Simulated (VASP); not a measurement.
# CaI (P6/mmm) in VASP: reference runs

Aim: a first look at CaI with PBE, on the cell as given and on a disturbed one.

Everything below comes from runs of VASP 6.6.1. Logs are shortened: lines on timing, memory, paths and dates and some standing lists are left out, and cuts for length are marked.

## Step 1: Starting point

Symmetry: P6/mmm, No. 191, hexagonal system. The conventional cell has a = 4.428 Å, b = 4.428 Å, c = 5.960 Å, α = 90.00°, β = 90.00°, γ = 120.00°. Around Ca (site symmetry 6/mmm) lie 2 I at 2.98 Å. I (site symmetry 6/mmm) has 2 Ca at 2.98 Å as nearest neighbours.

The cell was built by a generator and needn't be a form met in nature.

## Step 2: Single point, PBE

INCAR

```
SYSTEM = CaI
PREC     = Accurate       ! precision mode
ENCUT    = 520            ! plane-wave cutoff, eV
EDIFF    = 1E-7           ! SCF threshold, eV
ISMEAR   = -1             ! smearing method
SIGMA    = 0.05           ! smearing width, eV
LREAL    = .FALSE.        ! projectors in reciprocal space
LASPH    = .TRUE.         ! aspherical terms in the spheres
NELM     = 80             ! most SCF steps
ALGO     = Normal         ! electronic algorithm
ISIF     = 2              ! what is computed and relaxed
LWAVE    = .FALSE.        ! write WAVECAR
LCHARG   = .FALSE.        ! write CHGCAR
GGA      = PE             ! functional
NBANDS   = 16             ! bands
```

KPOINTS

```
regular mesh
0
G
  7 7 5
  0 0 0
```

POSCAR

```
CaI
1.0
    4.4277300000      0.0000000000      0.0000000000
   -2.2138700000      3.8345300000      0.0000000000
    0.0000000000      0.0000000000      5.9596600000
Ca I
1 1
Direct
    0.0000000000      0.0000000000      0.0000000000
    0.0000000000      0.0000000000      0.5000000000
```

Potentials or basis: VASP PAW PBE potentials, release 64 (Ca_sv, I).

The run is started by

```
$ cat potpaw_PBE.64/Ca_sv/POTCAR potpaw_PBE.64/I/POTCAR > POTCAR
$ mpirun -np 1 vasp_std > vasp.out
```

OUTCAR:

```text
SYSTEM = CaI
   PREC = Accurate
   ENCUT = 520
   EDIFF = 1E-7
   ISMEAR = -1
   LREAL = .FALSE.
   LASPH = .TRUE.
   NELM = 80
   ISIF = 2
   GGA = PE

 ion  position               nearest neighbor table
   1  0.000  0.000  0.000-   2 2.98   2 2.98
   2  0.000  0.000  0.500-   1 2.98   1 2.98

  LATTYP: Found a hexagonal cell.
 ALAT       =     4.4277300000
 C/A-ratio  =     1.3459854146

  Lattice vectors:

 A1 = (   4.4277300000,   0.0000000000,   0.0000000000)
 A2 = (  -2.2138700000,   3.8345300000,   0.0000000000)
 A3 = (   0.0000000000,   0.0000000000,   5.9596600000)

Analysis of symmetry for initial positions (statically):
=====================================================================
 Subroutine PRICEL returns:
 Original cell was already a primitive cell.

 Routine SETGRP: Setting up the symmetry group for a
 hexagonal supercell.

 Subroutine GETGRP returns: Found 24 space group operations
 (whereof 24 operations were pure point group operations)
 out of a pool of 24 trial point group operations.

The static configuration has the point symmetry D_6h.

Analysis of symmetry for dynamics (positions and initial velocities):
=====================================================================
 Subroutine PRICEL returns:
 Original cell was already a primitive cell.

 Routine SETGRP: Setting up the symmetry group for a
 hexagonal supercell.

 Subroutine GETGRP returns: Found 24 space group operations
 (whereof 24 operations were pure point group operations)
 out of a pool of 24 trial point group operations.

The dynamic configuration has the point symmetry D_6h.

 Subroutine INISYM returns: Found 24 space group operations
 (whereof 24 operations are pure point group operations),
 and found     1 'primitive' translations

----------------------------------------------------------------------------------------

                                     Primitive cell

  volume of cell :     101.1847

  direct lattice vectors                    reciprocal lattice vectors
     4.427730000  0.000000000  0.000000000     0.225849363  0.130394371  0.000000000
    -2.213870000  3.834530000  0.000000000     0.000000000  0.260788154  0.000000000
     0.000000000  0.000000000  5.959660000     0.000000000  0.000000000  0.167794807

  length of vectors
     4.427730000  4.427735392  5.959660000     0.260788472  0.260788154  0.167794807

  position of ions in fractional coordinates (direct lattice)
     0.000000000  0.000000000  0.000000000
     0.000000000  0.000000000  0.500000000

  ion indices of the primitive-cell ions
   primitive index   ion index
                 1           1
                 2           2

----------------------------------------------------------------------------------------

 KPOINTS: regular mesh

Automatic generation of k-mesh.
 Grid dimensions read from file:
 generate k-points for:    7    7    5

 Generating k-lattice:

  Cartesian coordinates                     Fractional coordinates (reciprocal lattice)
     0.032264195  0.018627767  0.000000000     0.142857143  0.000000000  0.000000000
     0.000000000  0.037255451  0.000000000     0.000000000  0.142857143  0.000000000
     0.000000000  0.000000000  0.033558961     0.000000000  0.000000000  0.200000000

  Length of vectors
     0.037255496  0.037255451  0.033558961

  Shift w.r.t. Gamma in fractional coordinates (k-lattice)
     0.000000000  0.000000000  0.000000000

 Subroutine IBZKPT returns following result:
 ===========================================

 Found     24 irreducible k-points:

 Following reciprocal coordinates:
            Coordinates               Weight
  0.000000  0.000000  0.000000      1.000000
  0.142857  0.000000  0.000000      6.000000
  0.285714  0.000000  0.000000      6.000000
  0.428571  0.000000  0.000000      6.000000
  0.142857  0.142857  0.000000      6.000000
  0.285714  0.142857  0.000000     12.000000
[... 16 lines left out ...]
  0.428571  0.142857  0.400000     12.000000
  0.285714  0.285714  0.400000     12.000000
   k-points           NKPTS =     24   k-points in BZ     NKDIM =     24   number of bands    NBANDS=     16
   number of dos      NEDOS =    301   number of ions     NIONS =      2
   total plane-waves  NPLWV =  62208
   dimension x,y,z NGX =    36 NGY =   36 NGZ =   48
   dimension x,y,z NGXF=    72 NGYF=   72 NGZF=   96
   ions per type =               1   1
   NGX,Y,Z   is equivalent  to a cutoff of  13.52, 13.52, 13.39 a.u.
   NGXF,Y,Z  is equivalent  to a cutoff of  27.03, 27.03, 26.78 a.u.
 SYSTEM =  CaI
   PREC   = accura    normal or accurate (medium, high low for compatibility)
   ISTART =      0    job   : 0-new  1-cont  2-samecut
   ICHARG =      2    charge: 1-file 2-atom 10-const
   ISPIN  =      1    spin polarized calculation?
   LNONCOLLINEAR =      F non collinear calculations
   LSORBIT =      F    spin-orbit coupling
   LASPH  =      T    aspherical Exc in radial PAW
   ENCUT  =  520.0 eV  38.22 Ry    6.18 a.u.   8.23  8.23 11.08*2*pi/ulx,y,z
   NELM   =     80;   NELMIN=  2; NELMDL= -5     # of ELM steps
   EDIFF  = 0.1E-06   stopping-criterion for ELM
   LREAL  =      F    real-space projection
   EDIFFG = 0.1E-05   stopping-criterion for IOM
   NSW    =      0    number of steps for IOM
   IBRION =     -1    ionic relax: 0-MD 1-quasi-New 2-CG
   NFREE  =      0    steps in history (QN), initial steepest desc. (CG)
   ISIF   =      2    stress and relaxation
   ISYM   =      2    0-nonsym 1-usesym 2-fastsym
   POTIM  = 0.5000    time-step for ionic-motion
   TEBEG  =    0.0;   TEEND  =   0.0 temperature during run
   PSTRESS=    0.0 pullay stress
   NELECT =      17.0000    total number of electrons
   NUPDOWN=      -1.0000    fix difference up-down
   EMIN   =  10.00;   EMAX   =-10.00  energy-range for DOS
   EFERMI =   0.00;   METHOD = LEGACY
   ISMEAR =    -1;   SIGMA  =   0.05  broadening in eV -4-tet -1-fermi 0-gaus
   EFERMI_NEDOS =   21; number of points for ismear=-14 and -15
   IALGO  =     38    algorithm
   IMIX   =      4    mixing-type and parameters
     AMIX     =   0.40;   BMIX     =  1.00
     AMIX_MAG =   1.60;   BMIX_MAG =  1.00
  volume/ion in A,a.u.               =      50.59       341.41
  Fermi-wavevector in a.u.,A,eV,Ry     =   0.903343  1.707072 11.102753  0.816029
  Thomas-Fermi vector in A             =   2.026657
   LORBIT       =      0    0 simple, 1 ext, 2 COOP (PROOUT), +10 PAW based schemes
   GGA     = PE    functional components
   LHFCALC =     F    Hartree Fock is set to
   AEXX    =    0.0000 exact exchange contribution
   IVDW    =     0    specifies the selected vdW correction
   LEPSILON=     F    determine dielectric tensor
   LRPA    =     F    only Hartree local field effects (RPA)
 non-spin polarized calculation
  energy-cutoff  :      520.00
  volume of cell :      101.18
 maximum number of plane-waves:      2745
 NGX is ok and might be reduce to    36
   NGX = 17   NGY = 17   NGZ = 23

 number of electron      16.9999998 magnetization

 Free energy of the ion-electron system (eV)
  ---------------------------------------------------
  ext. energy  EPLUGINS =         0.00000000
  ---------------------------------------------------
  free energy    TOTEN  =        -4.87938624 eV

  energy without entropy =       -4.86403407  energy(sigma->0) =       -4.87171016

 E-fermi :   2.1006     XC(G=0):  -7.0918

 val. band max:        2.0458546393   @ k =   0.2857   0.1429   0.4000
 cond. band min:       2.1504113183   @ k =   0.2857   0.1429   0.2000
 fundamental gap:      0.1045566790
 Fermi energy:         2.1005735751

 k-point     1 :       0.0000    0.0000    0.0000
  band No.  band energies     occupation
      1     -40.5100      2.00000
      2     -21.5340      2.00000
      3     -21.5340      2.00000
      4     -21.4201      2.00000
      5     -11.0983      2.00000
      6      -1.7039      2.00000
[... 8 lines left out ...]
     15       6.7834      0.00000
     16       7.4381      0.00000

 k-point     2 :       0.1429    0.0000    0.0000
  band No.  band energies     occupation
      1     -40.5098      2.00000
      2     -21.5387      2.00000
      3     -21.5352      2.00000
      4     -21.4195      2.00000
      5     -11.0591      2.00000
      6      -1.6362      2.00000
[... 8 lines left out ...]
     15       7.3054      0.00000
     16       7.7263      0.00000

 k-point     3 :       0.2857    0.0000    0.0000
  band No.  band energies     occupation
      1     -40.5092      2.00000
      2     -21.5492      2.00000
      3     -21.5378      2.00000
      4     -21.4183      2.00000
      5     -10.9682      2.00000
      6      -1.4710      2.00000
[... 8 lines left out ...]
     15       7.2704      0.00000
     16       7.7773      0.00000

 k-point     4 :       0.4286    0.0000    0.0000
  band No.  band energies     occupation
      1     -40.5087      2.00000
      2     -21.5576      2.00000
      3     -21.5400      2.00000
      4     -21.4172      2.00000
      5     -10.8921      2.00000
      6      -1.5613      2.00000
[... 8 lines left out ...]
     15       5.8128      0.00000
     16       7.3291      0.00000
[... 324 lines left out ...]
 k-point    22 :       0.2857    0.1429    0.4000
  band No.  band energies     occupation
      1     -40.5088      2.00000
      2     -21.5535      2.00000
      3     -21.5413      2.00000
      4     -21.4221      2.00000
      5     -10.8030      2.00000
      6      -2.1713      2.00000
[... 8 lines left out ...]
     15       6.7823      0.00000
     16       7.0837      0.00000

 k-point    23 :       0.4286    0.1429    0.4000
  band No.  band energies     occupation
      1     -40.5086      2.00000
      2     -21.5571      2.00000
      3     -21.5430      2.00000
      4     -21.4215      2.00000
      5     -10.7645      2.00000
      6      -2.0762      2.00000
[... 8 lines left out ...]
     15       6.6751      0.00000
     16       6.8165      0.00000

 k-point    24 :       0.2857    0.2857    0.4000
  band No.  band energies     occupation
      1     -40.5085      2.00000
      2     -21.5538      2.00000
      3     -21.5476      2.00000
      4     -21.4214      2.00000
      5     -10.7552      2.00000
      6      -2.0544      2.00000
[... 8 lines left out ...]
     15       6.1920      0.00000
     16       7.3816      0.00000

------------------------ aborting loop because EDIFF is reached ----------------------------------------

  FORCE on cell =-STRESS in cart. coord.  units (eV):
  Direction    XX          YY          ZZ          XY          YZ          ZX
  --------------------------------------------------------------------------------------
  -------------------------------------------------------------------------------------
  Total        0.0006481      0.0006481     -0.0098191     -0.0000000     -0.0000000      0.0000000
  in kB        0.0102629      0.0102629     -0.1554781     -0.0000000     -0.0000000      0.0000000
  external PRESSURE =      -0.0449841 kB  Pullay stress =       0.0000000 kB

 VOLUME and BASIS-vectors are now :
 -----------------------------------------------------------------------------
  energy-cutoff  :      520.00
  volume of cell :      101.18
      direct lattice vectors                 reciprocal lattice vectors
     4.427730000  0.000000000  0.000000000     0.225849363  0.130394371  0.000000000
    -2.213870000  3.834530000  0.000000000     0.000000000  0.260788154  0.000000000
     0.000000000  0.000000000  5.959660000     0.000000000  0.000000000  0.167794807

 POSITION                                       TOTAL-FORCE (eV/Angst)
 -----------------------------------------------------------------------------------
      0.00000      0.00000      0.00000         0.000000      0.000000      0.000000
      0.00000      0.00000      2.97983         0.000000      0.000000      0.000000
 -----------------------------------------------------------------------------------
    total drift:                                0.000000     -0.000000     -0.000000

  FREE ENERGIE OF THE ION-ELECTRON SYSTEM (eV)
  ---------------------------------------------------
  free  energy   TOTEN  =        -4.8793862402 eV

  energy  without entropy=       -4.8640340723  energy(sigma->0) =       -4.87171016
```

It took 39 s on 1 thread of Intel Xeon Platinum 8488C (Sapphire Rapids), shared host; peak memory 0.24 GiB.

What came out:

| Quantity | Value |
| --- | --- |
| Free energy | -4.8794 eV |
| Pressure | 0.0 GPa |
| Band gap on the k mesh | none (metal or under the smearing width) |

Levels at points of the mesh, in eV from the Fermi level:
```csv
k point,band 5,band 6,band 7,band 8,band 9,band 10,band 11,band 12,band 13,band 14
"(0.00, 0.00, 0.00)",-13.20,-3.80,-1.93,-1.93,-1.71,1.93,1.93,2.42,2.42,2.47
```

Caveat: an odd number of electrons without spin polarisation forces a metal; a magnetic or distorted state may lie lower.

## Step 3: Single point, PBE (atoms moved at random, drawn with an rms of 0.05 Å)

INCAR

```
SYSTEM = CaI
PREC = Accurate ; ENCUT = 520
EDIFF = 1E-7 ; ISMEAR = -1
SIGMA = 0.05 ; LREAL = .FALSE.
LASPH = .TRUE. ; NELM = 60
ALGO = Normal ; ISIF = 2
LWAVE = .FALSE. ; LCHARG = .FALSE.
GGA = PE ; NBANDS = 16
```

KPOINTS is that of step 2.

POSCAR

```
CaI
1.0
    4.4277300000      0.0000000000      0.0000000000
   -2.2138700000      3.8345300000      0.0000000000
    0.0000000000      0.0000000000      5.9596600000
Ca I
1 1
Direct
   -0.0014250000     -0.0037480000     -0.0028200000
    0.0109500000     -0.0022000000      0.4992360000
```

Potentials or basis: VASP PAW PBE potentials, release 64 (Ca_sv, I).

The run is started by

```
$ cat potpaw_PBE.64/Ca_sv/POTCAR potpaw_PBE.64/I/POTCAR > POTCAR
$ mpirun -np 1 vasp_std > vasp.out
```

OUTCAR:

```text
SYSTEM = CaI
   PREC = Accurate
   ENCUT = 520
   EDIFF = 1E-7
   ISMEAR = -1
   LREAL = .FALSE.
   LASPH = .TRUE.
   NELM = 60
   ISIF = 2
   GGA = PE

 ion  position               nearest neighbor table
   1  0.999  0.996  0.997-   2 2.97   2 2.99
   2  0.011  0.998  0.499-   1 2.97   1 2.99

  LATTYP: Found a hexagonal cell.
 ALAT       =     4.4277300000
 C/A-ratio  =     1.3459854146

  Lattice vectors:

 A1 = (   4.4277300000,   0.0000000000,   0.0000000000)
 A2 = (  -2.2138700000,   3.8345300000,   0.0000000000)
 A3 = (   0.0000000000,   0.0000000000,   5.9596600000)

Analysis of symmetry for initial positions (statically):
=====================================================================
 Subroutine PRICEL returns:
 Original cell was already a primitive cell.

 Routine SETGRP: Setting up the symmetry group for a
 hexagonal supercell.

 Subroutine GETGRP returns: Found  1 space group operations
 (whereof  1 operations were pure point group operations)
 out of a pool of 24 trial point group operations.

The static configuration has the point symmetry C_1 .

Analysis of symmetry for dynamics (positions and initial velocities):
[... 161 lines left out ...]

 val. band max:        2.0464193572   @ k =  -0.1429  -0.2857  -0.4000
 cond. band min:       2.1507039232   @ k =   0.2857   0.1429   0.2000
 fundamental gap:      0.1042845659
 Fermi energy:         2.1009371136

 k-point     1 :       0.0000    0.0000    0.0000
  band No.  band energies     occupation
      1     -40.5104      2.00000
      2     -21.5343      2.00000
      3     -21.5342      2.00000
      4     -21.4204      2.00000
      5     -11.0978      2.00000
      6      -1.7040      2.00000
[... 433 lines left out ...]
      3     -21.5480      2.00000
      4     -21.4172      2.00000
      5     -10.8608      2.00000
      6      -1.3305      2.00000
[... 8 lines left out ...]
     15       5.8176      0.00000
     16       6.7900      0.00000

 [... further k-points ...]

------------------------ aborting loop because EDIFF is reached ----------------------------------------

  FORCE on cell =-STRESS in cart. coord.  units (eV):
  Direction    XX          YY          ZZ          XY          YZ          ZX
  --------------------------------------------------------------------------------------
  -------------------------------------------------------------------------------------
  Total        0.0016015      0.0016613     -0.0123640     -0.0000014     -0.0004058     -0.0030698
  in kB        0.0253584      0.0263054     -0.1957747     -0.0000228     -0.0064249     -0.0486075
  external PRESSURE =      -0.0480370 kB  Pullay stress =       0.0000000 kB

 VOLUME and BASIS-vectors are now :
 -----------------------------------------------------------------------------
  energy-cutoff  :      520.00
  volume of cell :      101.18
      direct lattice vectors                 reciprocal lattice vectors
     4.427730000  0.000000000  0.000000000     0.225849363  0.130394371  0.000000000
    -2.213870000  3.834530000  0.000000000     0.000000000  0.260788154  0.000000000
     0.000000000  0.000000000  5.959660000     0.000000000  0.000000000  0.167794807

 POSITION                                       TOTAL-FORCE (eV/Angst)
 -----------------------------------------------------------------------------------
      2.21585      3.82016      5.94285        -0.008130     -0.000960      0.054902
     -2.16052      3.82609      2.97528         0.008130      0.000960     -0.054902
 -----------------------------------------------------------------------------------
    total drift:                               -0.000049     -0.000144     -0.000123

  FREE ENERGIE OF THE ION-ELECTRON SYSTEM (eV)
  ---------------------------------------------------
  free  energy   TOTEN  =        -4.8792634892 eV

  energy  without entropy=       -4.8638959896  energy(sigma->0) =       -4.87157974
```

It took 2.9 min on 1 thread of Intel Xeon Platinum 8488C (Sapphire Rapids), shared host; peak memory 0.37 GiB.

Results:

```yaml
Free_energy: -4.8793 eV
Pressure: 0.0 GPa
Largest_force: 0.056 eV/Å
Band_gap_on_the_k_mesh: none (metal or under the smearing width)
```

Forces in eV/Å, atoms in the order of the input:
```
Ca  -0.008 -0.001  0.055
I    0.008  0.001 -0.055
```

Caveat: an odd number of electrons without spin polarisation forces a metal; a magnetic or distorted state may lie lower.
